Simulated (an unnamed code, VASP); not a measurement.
# Cross-check of InP between VASP and the unnamed code, part 2 of 2

Aim: how closely do two programs agree when they are given the same cell, functional and k mesh? The cell is taken from a series of runs on this material, whose earlier steps may have relaxed, scaled, displaced or heated it; both programs get it as it stands.

VASP 6.6.1 and the unnamed code.

So far: Starting point; the unnamed code: zone-centre phonons, PBE, pair 1; VASP: zone-centre phonons, PBE, pair 1.

## 3. VASP: zone-centre phonons, PBE, pair 1 (continued)

Level of this step: PBE; plane waves and PAW (In_d, P) (VASP).

Numbers of over 12 decimals in the logs are rounded to 6 here.

From OUTCAR (step 3):

```text
ion  position               nearest neighbor table
   1  0.333  0.667  0.416-   2 2.44   2 2.44   2 2.44
   2  0.667  0.333  0.391-   1 2.44   1 2.44   1 2.44

  LATTYP: Found a hexagonal cell.
 ALAT       =     4.0958058667
 C/A-ratio  =     6.0549744805

 Subroutine GETGRP returns: Found  6 space group operations
 (whereof  6 operations were pure point group operations)

The static configuration has the point symmetry C_3v.

 Found     12 irreducible k-points:

   k-points           NKPTS =     12   k-points in BZ     NKDIM =     12   number of bands    NBANDS=     15

   dimension x,y,z NGX =    30 NGY =   30 NGZ =  192
   dimension x,y,z NGXF=    60 NGYF=   60 NGZF=  384

   ENCUT  =  500.0 eV  36.75 Ry    6.06 a.u.   7.47  7.47 45.22*2*pi/ulx,y,z

   NELECT =      18.0000    total number of electrons

 k-points in reciprocal lattice and weights: Automatic mesh
   0.00000000  0.00000000  0.00000000       0.012
   0.11111111  0.00000000  0.00000000       0.074
   0.22222222 -0.00000000  0.00000000       0.074
   0.33333333  0.00000000  0.00000000       0.074
   0.44444444 -0.00000000  0.00000000       0.074
   0.11111111  0.11111111  0.00000000       0.074
   0.22222222  0.11111111  0.00000000       0.148
   0.33333333  0.11111111  0.00000000       0.148
   0.44444444  0.11111111  0.00000000       0.074
   0.22222222  0.22222222  0.00000000       0.074
   0.33333333  0.22222222  0.00000000       0.148
   0.33333333  0.33333333  0.00000000       0.025

 average (electrostatic) potential at core
       1-104.2679       2 -91.1113

  Total        1.8760998      1.8760998     -0.0180041      0.0000000      0.0000000     -0.0000000
  in kB        8.3426778      8.3426778     -0.0800608      0.0000000      0.0000000     -0.0000000
  external PRESSURE =       5.5350983 kB  Pullay stress =       0.0000000 kB

  energy-cutoff  :      500.00
  volume of cell :      360.30
      direct lattice vectors                 reciprocal lattice vectors
     4.095805867  0.000000000  0.000000000     0.244152197  0.140961337  0.000000000
    -2.047902933  3.547071929  0.000000000     0.000000000  0.281922673  0.000000000
     0.000000000  0.000000000 24.800000000     0.000000000  0.000000000  0.040322581

 POSITION                                       TOTAL-FORCE (eV/Angst)
 -----------------------------------------------------------------------------------
     -0.00000      2.36471     10.30654         0.000000      0.000000     -0.000754
      2.04790      1.18236      9.69346        -0.000000      0.000000      0.000754
 -----------------------------------------------------------------------------------
    total drift:                                0.000000     -0.000000     -0.000793

 Eigenvectors and eigenvalues of the dynamical matrix
 ----------------------------------------------------

   1 f  =   10.679320 THz    67.100145 2PiTHz  356.223765 cm-1    44.166098 meV
             X         Y         Z           dx          dy          dz
     -0.000000  2.364715 10.306538    -0.404861   -0.223291   -0.000000
      2.047903  1.182357  9.693462     0.776436    0.428223    0.000000

   2 f  =   10.679320 THz    67.100145 2PiTHz  356.223765 cm-1    44.166098 meV
             X         Y         Z           dx          dy          dz
     -0.000000  2.364715 10.306538    -0.223291    0.404861    0.000000
      2.047903  1.182357  9.693462     0.428223   -0.776436   -0.000000

   3 f  =    4.781853 THz    30.045267 2PiTHz  159.505440 cm-1    19.776145 meV
             X         Y         Z           dx          dy          dz
     -0.000000  2.364715 10.306538     0.000000    0.000000   -0.465908
      2.047903  1.182357  9.693462    -0.000000    0.000000    0.884833

   4 f/i=    0.017227 THz     0.108239 2PiTHz    0.574621 cm-1     0.071244 meV
             X         Y         Z           dx          dy          dz
     -0.000000  2.364715 10.306538    -0.663141    0.588619   -0.000000
      2.047903  1.182357  9.693462    -0.345786    0.306927   -0.000000

   5 f/i=    0.017227 THz     0.108239 2PiTHz    0.574621 cm-1     0.071244 meV
             X         Y         Z           dx          dy          dz
     -0.000000  2.364715 10.306538    -0.588619   -0.663141    0.000000
      2.047903  1.182357  9.693462    -0.306927   -0.345786    0.000000

   6 f/i=    0.026900 THz     0.169020 2PiTHz    0.897298 cm-1     0.111251 meV
             X         Y         Z           dx          dy          dz
     -0.000000  2.364715 10.306538     0.000000   -0.000000   -0.884833
      2.047903  1.182357  9.693462     0.000000   -0.000000   -0.465908

 ELASTIC MODULI CONTR FROM IONIC RELAXATION (kBar)
 Direction    XX          YY          ZZ          XY          YZ          ZX
 --------------------------------------------------------------------------------
 XX         -92.6549      4.0021    -12.7073     -0.0000    -26.4462     -0.0000
 YY           4.0021    -92.6549    -12.7073     -0.0000     26.4462      0.0000
 ZZ         -12.7073    -12.7073     -3.6428     -0.0000     -0.0000     -0.0000
 XY          -0.0000     -0.0000     -0.0000    -48.3285      0.0000    -31.8435
 YZ         -26.4462     26.4462     -0.0000      0.0000    -14.4718     -0.0000
 ZX          -0.0000      0.0000     -0.0000    -31.8435     -0.0000    -20.9816
 --------------------------------------------------------------------------------
```

The gap is read on the k-mesh alone, so it is an upper bound where the band edges lie off the mesh.

## 4. Side by side

Known differences besides the potentials themselves: fixed occupations in the unnamed code, narrow Gaussian smearing in VASP; the unnamed code cuts the interaction across the vacuum, VASP repeats the sheet without a dipole correction; the cutoff is 420 eV in the unnamed code and 500 eV in VASP. Total energies have different zeros and are not compared.

Both answers:

```csv
quantity,unnamed code,VASP,difference
optical mode 1 (cm⁻¹),158.2,159.5,-0.84 %
optical mode 2 to 3 (cm⁻¹),358.6,356.2,+0.67 %
```

Modes are paired by rising frequency, not by their patterns, so a pair may set unlike modes beside each other; they are those without the splitting of longitudinal modes. Where the cell holds vacuum, a pressure given here is an average over it and none of the material.

## 5. The unnamed code: zone-centre phonons, PBE, pair 2

Second derivatives magnify differences that forces hide, and they need a tight electronic threshold.

The cell is taken from a series of runs on this material, whose earlier steps may have relaxed, scaled, displaced or heated it; both programs get it as it stands.

input.yaml reads:

```yaml
crystal:
  lattice:
    - [4.0958058668, 0.0, 0.0]
    - [-2.0479029334, 3.6567751851, 0.0]
    - [0.0, 0.0, 24.8]
  atoms:
    - { symbol: In, position: [0.3353274064, 0.6706548128, 0.4142979084] }
    - { symbol: P, position: [0.6646725936, 0.3293451872, 0.3921537045] }
  periodic: [true, true, false]
kpoints:
  mp_grid: { grid: [9, 9, 1] }
hamiltonian:
  xc: pbe
  pseudopotentials: { kind: paw, paw: { folder: soft_1 } }
scf:
  occupations: { method: fixed }
output:
  eigenvalues: true
phonons:
  method: dfpt
```

Started as:

```sh
dft run input.yaml --threads 4 --pin off --max-ram 16384MiB --backend cpu --events-out ev --progress --plain --runs-dir out
```

The log of the run:

```text
zone centre: on kpoints.mp_grid the ground state, and the responses unless they are solved on pairs of k-points, stand on 25 of the mesh's 81 k-points, reduced under 2 symmetry operations, with k and −k counted as one. Each operation leaves every solved displacement unchanged or reverses it
[...]
Crystal: 2 atoms, lattice volume = 371.441 Å³
[...]
k-point 2: bands = [... 5 lower, -14.8694, -8.1580, -6.4521, -5.7221, -2.4984, -1.4241 (-1.4241°), -0.1504, 0.3132]
  k-point 24: bands = [... 5 lower, -14.1087, -9.5765, -7.2655, -5.7084, -2.5794, -0.5252 (-0.5252°), -0.0121, 0.9045]
  ° read free of the cell's end (the report's vacuum.weakly_bound_levels)
[...]
ASR residual: 1.177e-4 → 0.000e0 eV/Å²; symmetrization residual: 7.963e-6 eV/Å²
  ASR residual per site (eV/Å²): 1.18e-4 7.68e-5
  Γ frequencies (cm⁻¹): 0.00 0.00 0.00 143.26 346.13 347.66
[...]
[key lines of the parts left out:]
SCF converged after 11 iterations
Free energy (F): -6353.184603 eV
Fermi energy:    -5.086586 eV
```

Elapsed: 20 s, on 4 threads of Arm Neoverse V2, shared host; peak memory 0.96 GiB.

## 6. VASP: zone-centre phonons, PBE, pair 2

The same cell, functional and mesh now go to VASP, with its own data sets.

INCAR reads:

```
SYSTEM = InP
PREC = Accurate
ENCUT = 500
EDIFF = 1E-08
NELM = 120
ISMEAR = 0
SIGMA = 0.01
LREAL = .FALSE.
ALGO = Normal
GGA = PE
NBANDS = 15
LORBIT = 11
LWAVE = .FALSE.
LCHARG = .FALSE.
ISIF = 2
IBRION = 8
LASPH = .TRUE.
GGA_COMPAT = .FALSE.
EFERMI = MIDGAP
NELMDL = -8
KPAR = 2
```

POSCAR reads:

```
InP
1.0
    4.0958058668      0.0000000000      0.0000000000
   -2.0479029334      3.6567751851      0.0000000000
    0.0000000000      0.0000000000     24.8000000000
In P
1 1
Direct
    0.3353274064      0.6706548128      0.4142979084
    0.6646725936      0.3293451872      0.3921537045
```

KPOINTS reads:

```
Automatic mesh
0
Gamma
9 9 1
0 0 0
```

Potentials, in the order of the species: In_d and P (PBE family, release 64).

Started as:

```sh
mpirun -np 2 vasp_std
```

The log of the run:

```text
[... set-up lines as in an earlier step ...]
 entering main loop
       N       E                     dE             d eps       ncg     rms          rms(c)
DAV:   1     0.112750742340E+03    0.11275E+03   -0.64980E+03   822   0.808E+02
DAV:   2     0.301979299367E+01   -0.10973E+03   -0.10548E+03   925   0.211E+02
DAV:   3    -0.786391107535E+01   -0.10884E+02   -0.10826E+02   944   0.761E+01
DAV:   4    -0.820530618131E+01   -0.34140E+00   -0.34081E+00  1009   0.176E+01
[...]
DAV:  29    -0.752642779936E+01   -0.38820E-07   -0.23118E-10   683   0.705E-05    0.673E-05
DAV:  30    -0.752642784545E+01   -0.46088E-07   -0.89540E-10   697   0.127E-04    0.518E-05
DAV:  31    -0.752642784851E+01   -0.30623E-08    0.11130E-10   739   0.554E-05
   1 F= -.75264278E+01 E0= -.75264278E+01  d E =0.000000E+00
 Linear response reoptimize wavefunctions to high precision
DAV:   1    -0.752642785300E+01   -0.44902E-08    0.86055E-11   669   0.347E-05
DAV:   2    -0.752642785307E+01   -0.64574E-10    0.16393E-10   781   0.179E-05
 Linear response DOF=           6
 Linear response progress:
[...]
RMM:  13    -0.494404624044E-01   -0.35887E-07   -0.13516E-07  1453   0.599E-05    0.836E-05
RMM:  14    -0.494404161363E-01    0.46268E-07   -0.18468E-08  1591   0.346E-05    0.532E-05
RMM:  15    -0.494404080947E-01    0.80416E-08   -0.48112E-08  1580   0.251E-05    0.324E-05
 first order change of Fermi-energy  -0.11705E+01
 force on displaced ion       2 direction 2 :   0.000 -10.701  -0.083
 Linear response progress:
  Degree of freedom:   6/  6
       N       E                     dE             d eps       ncg     rms          rms(c)
RMM:   1    -0.640650911086E-01   -0.64065E-01    0.44698E-02  1569   0.149E+00
RMM:   2    -0.638719852758E-01    0.19311E-03   -0.77790E-05  1400   0.426E-01    0.778E-02
RMM:   3    -0.641588966971E-01   -0.28691E-03   -0.89968E-04  1477   0.165E-01    0.414E-02
RMM:   4    -0.642122565250E-01   -0.53360E-04   -0.47573E-05  1545   0.485E-02    0.295E-02
[...]
RMM:  13    -0.642174583958E-01   -0.10609E-06   -0.57529E-08  1511   0.290E-04    0.588E-05
RMM:  14    -0.642178034831E-01   -0.34509E-06   -0.16728E-08  1549   0.281E-04    0.521E-05
RMM:  15    -0.642178049013E-01   -0.14182E-08   -0.81832E-08  1463   0.121E-04    0.625E-05
 first order change of Fermi-energy  -0.13154E+01
 force on displaced ion       2 direction 3 :   0.000  -0.076  -1.853
 Linear response finished
```

Hardware: 2 MPI ranks of Intel Xeon 6975P-C (Granite Rapids), shared host.

From OUTCAR (step 6):

```text
  Total        1.3165738      0.5125246     -0.0147472      0.0000000     -0.0005719      0.0000000
  in kB        5.6789295      2.2107316     -0.0636107      0.0000000     -0.0024668      0.0000000
  external PRESSURE =       2.6086835 kB  Pullay stress =       0.0000000 kB

 POSITION                                       TOTAL-FORCE (eV/Angst)
 -----------------------------------------------------------------------------------
     -0.00000      2.45243     10.27459         0.000000     -0.001031      0.002759
      2.04790      1.20434      9.72541        -0.000000      0.001031     -0.002759
 -----------------------------------------------------------------------------------
    total drift:                                0.000018     -0.000599      0.000291

[... 2 further parts left out ...]
```

## 7. Side by side

Both answers:

```
             quantity  unnamed  VASP  difference
optical mode 1 (cm⁻¹)   143.3  143.6     -0.26 %
optical mode 2 (cm⁻¹)   346.1  343.8     +0.69 %
optical mode 3 (cm⁻¹)   347.7  345.3     +0.68 %
```

Modes are paired by rising frequency, not by their patterns, so a pair may set unlike modes beside each other; they are those without the splitting of longitudinal modes. Where the cell holds vacuum, a pressure given here is an average over it and none of the material.

## 8. VASP: zone-centre phonons, PBE, pair 3

Second derivatives magnify differences that forces hide, and they need a tight electronic threshold.

INCAR is that of step 6.

POSCAR reads:

```
InP
1.0
    4.2224802749      0.0000000000      0.0000000000
   -2.1112401374      3.5470719296      0.0000000000
    0.0000000000      0.0000000000     24.8000000000
In P
1 1
Direct
    0.3312304334      0.6624608668      0.4142973545
    0.6687695666      0.3375391332      0.3921542584
```

KPOINTS is that of step 6.

Started as:

```sh
mpirun -np 2 vasp_std
```

The log of the run:

```text
[... set-up lines as in an earlier step ...]
 entering main loop
       N       E                     dE             d eps       ncg     rms          rms(c)
DAV:   1     0.103992403564E+03    0.10399E+03   -0.64725E+03   870   0.800E+02
DAV:   2     0.273094911910E+01   -0.10126E+03   -0.98128E+02   904   0.206E+02
DAV:   3    -0.786755705987E+01   -0.10599E+02   -0.10539E+02   950   0.737E+01
DAV:   4    -0.820543634490E+01   -0.33788E+00   -0.33734E+00   989   0.168E+01
[...]
DAV:  29    -0.752662279854E+01   -0.47781E-07   -0.80523E-10   676   0.110E-04    0.435E-05
DAV:  30    -0.752662281466E+01   -0.16122E-07   -0.12380E-10   739   0.832E-05    0.864E-06
DAV:  31    -0.752662281764E+01   -0.29750E-08    0.12867E-10   718   0.319E-05
   1 F= -.75266228E+01 E0= -.75266228E+01  d E =0.000000E+00
 Linear response reoptimize wavefunctions to high precision
DAV:   1    -0.752662281916E+01   -0.15229E-08    0.14899E-10   711   0.336E-05
DAV:   2    -0.752662281914E+01    0.16371E-10    0.16326E-10   760   0.122E-05
 Linear response DOF=           6
 Linear response progress:
[...]
RMM:  13    -0.491006884877E-01    0.50659E-07    0.49430E-09  1395   0.984E-05    0.171E-04
RMM:  14    -0.491006302760E-01    0.58212E-07   -0.11805E-07  1386   0.593E-05    0.349E-05
RMM:  15    -0.491006346358E-01   -0.43599E-08   -0.22644E-08  1624   0.259E-05    0.250E-05
 first order change of Fermi-energy   0.11579E+01
 force on displaced ion       2 direction 2 :  -0.000 -10.630   0.075
 Linear response progress:
  Degree of freedom:   6/  6
       N       E                     dE             d eps       ncg     rms          rms(c)
RMM:   1    -0.639800872949E-01   -0.63980E-01    0.45566E-02  1571   0.148E+00
RMM:   2    -0.638717624180E-01    0.10832E-03   -0.34508E-05  1399   0.424E-01    0.779E-02
RMM:   3    -0.641577806968E-01   -0.28602E-03   -0.90517E-04  1480   0.166E-01    0.414E-02
RMM:   4    -0.642115759479E-01   -0.53795E-04   -0.47301E-05  1543   0.485E-02    0.296E-02
[...]
RMM:  13    -0.642173060505E-01   -0.14062E-06   -0.22518E-08  1509   0.272E-04    0.674E-05
RMM:  14    -0.642175732836E-01   -0.26723E-06   -0.12017E-07  1562   0.257E-04    0.440E-05
RMM:  15    -0.642175776318E-01   -0.43481E-08    0.50001E-08  1454   0.138E-04    0.523E-05
 first order change of Fermi-energy  -0.13156E+01
 force on displaced ion       2 direction 3 :   0.000   0.082  -1.851
 Linear response finished
```

From OUTCAR (step 8):

```text
  Total        0.5317514      1.2970846     -0.0145425      0.0000000      0.0005360      0.0000000
  in kB        2.2936646      5.5948645     -0.0627278      0.0000000      0.0023118      0.0000000
  external PRESSURE =       2.6086004 kB  Pullay stress =       0.0000000 kB

 POSITION                                       TOTAL-FORCE (eV/Angst)
 -----------------------------------------------------------------------------------
      0.00000      2.34980     10.27457         0.000000      0.001089      0.002752
      2.11124      1.19728      9.72543        -0.000000     -0.001089     -0.002752
 -----------------------------------------------------------------------------------
    total drift:                                0.000031      0.000423      0.000288

[... 1 part as in an earlier step ...]

[... 1 further part left out ...]
```

## 9. The unnamed code: zone-centre phonons, PBE, pair 3

The same cell, functional and mesh now go to the unnamed code, which takes its cutoff from its data sets.

The cell is taken from a series of runs on this material, whose earlier steps may have relaxed, scaled, displaced or heated it; both programs get it as it stands.

input.yaml, the sections that differ from step 5:

```yaml
crystal:
  lattice:
    - [4.2224802749, 0.0, 0.0]
    - [-2.1112401374, 3.5470719296, 0.0]
    - [0.0, 0.0, 24.8]
  atoms:
    - { symbol: In, position: [0.3312304334, 0.6624608668, 0.4142973545] }
    - { symbol: P, position: [0.6687695666, 0.3375391332, 0.3921542584] }
  periodic: [true, true, false]
# kpoints, hamiltonian, scf, output, phonons: as in step 5
```

Started as:

```sh
dft run input.yaml --threads 4 --pin off --max-ram 16384MiB --backend cpu --events-out ev --progress --plain --runs-dir out
```

The log of the run:

```text
[...]
Crystal: 2 atoms, lattice volume = 371.441 Å³
Basis set: ecut = 420 eV, 7211 PW (Γ), exchange–correlation on 60×60×360 points (8 copies of the dense FFT grid, shifted against one another)
Bands: 13, of which v1, the nominal top of the filled ones, is band 9 counted from 1 (8 counted from 0)
Symmetry: 2 space group operations
k-points: 25 of 81 (time reversal used)
[...]
k-point 2: bands = [... 5 lower, -14.8338, -7.9694, -6.4054, -6.0111, -2.6630, -1.5583 (-1.5583°), -0.0433, 0.3756]
  k-point 24: bands = [... 5 lower, -14.1789, -9.6165, -7.1796, -5.7508, -2.5884, -0.2472 (-0.2472°), 0.1677, 1.0102]
  ° read free of the cell's end (the report's vacuum.weakly_bound_levels)
[...]
ASR residual: 8.557e-5 → 0.000e0 eV/Å²; symmetrization residual: 2.506e-5 eV/Å²
  ASR residual per site (eV/Å²): 8.56e-5 6.95e-5
  Γ frequencies (cm⁻¹): 0.00 0.00 0.00 143.26 346.56 347.23
[...]
[key lines of the parts left out:]
SCF converged after 11 iterations
Free energy (F): -6353.184798 eV
Fermi energy:    -5.095927 eV
```

Elapsed: 20 s, on 4 threads of Arm Neoverse V2, shared host; peak memory 0.97 GiB.

## 10. Differences

Both answers:

| quantity | unnamed code | VASP | difference |
| --- | --- | --- | --- |
| optical mode 1 (cm⁻¹) | 143.3 | 143.5 | -0.15 % |
| optical mode 2 (cm⁻¹) | 346.6 | 344.3 | +0.66 % |
| optical mode 3 (cm⁻¹) | 347.2 | 344.9 | +0.67 % |

Modes are paired by rising frequency, not by their patterns, so a pair may set unlike modes beside each other; they are those without the splitting of longitudinal modes. Where the cell holds vacuum, a pressure given here is an average over it and none of the material.

## 11. Outcome

- r.m.s. difference of the optical zone-centre modes, each program's sorted by frequency (zone-centre phonons, PBE, pair 1): 2.1 cm⁻¹
- difference in optical mode 1 (zone-centre phonons, PBE, pair 1): -0.8 %
- r.m.s. difference of the optical zone-centre modes, each program's sorted by frequency (zone-centre phonons, PBE, pair 2): 1.9 cm⁻¹
- difference in optical mode 2 (zone-centre phonons, PBE, pair 2): +0.7 %
- r.m.s. difference of the optical zone-centre modes, each program's sorted by frequency (zone-centre phonons, PBE, pair 3): 1.9 cm⁻¹
- difference in optical mode 3 (zone-centre phonons, PBE, pair 3): +0.7 %

What this shows: The r.m.s. difference of the optical zone-centre modes, each program's sorted by frequency is 2.1 cm⁻¹ (zone-centre phonons, PBE, pair 1). Among the rows given in per cent, the largest difference of the zone-centre phonons, PBE, pair 1 pair is in optical mode 1, -0.8 %. Among the rows given in per cent, the largest difference of the zone-centre phonons, PBE, pair 2 pair is in optical mode 2, +0.7 %. Among the rows given in per cent, the largest difference of the zone-centre phonons, PBE, pair 3 pair is in optical mode 3, +0.7 %. 2 further pairs of this series are not shown here. How closely two codes agree says nothing of how well the functional describes the real material.

[Lines on the potential files, build, host, timing and source positions are cut from VASP's logs without a mark.]

[Logs are printed without paths, hosts, clocks, repeated set-up lines and the standing remarks that a program may print on its own settings, such as how far it seeks lower states.]

[Hosts, paths, dates, database ids (printed as entryN), source tags and the programs' standing remarks are cut or masked in the printed files.]

[VASP runs that did not converge can be left out without a line of their own.]
